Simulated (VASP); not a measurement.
Given:

```
CELL_PARAMETERS angstrom
      1.72972    -2.99596     0.00000
      1.72972     2.99596     0.00000
      0.00000     0.00000     5.53673
ATOMIC_POSITIONS crystal
  Tl 0.33333 0.66667 0.25000
  Tl 0.66667 0.33333 0.75000
```

Calculation: optB86b-vdW, VASP's PBE PAW potentials (set 64) (plane waves; VASP). Settings: 520 eV cut-off, 12×12×7 Γ-centred mesh, first-order Methfessel-Paxton smearing of 0.10 eV, potentials Tl_d.

Task: The ions and cell shape at fixed volume are relaxed. Predict the relaxed structure.

Result: 
```
CELL_PARAMETERS angstrom
      1.75319    -3.03661     0.00000
      1.75319     3.03661     0.00000
      0.00000     0.00000     5.38950
ATOMIC_POSITIONS crystal
  Tl 0.33333 0.66667 0.25000
  Tl 0.66667 0.33333 0.75000
```
Space group P6_3/mmc (194), at a tolerance of 0.03 Å.

Task: How much energy does the relaxation gain?

Result: The energy (σ→0) changes by -3.5 meV/atom, in 6 ionic steps.

The compound is Tl in the hcp structure. This cell is one point of a volume scan, at 0.97 of the reference volume. Symmetry was kept, so distortions that lower it aren't found.
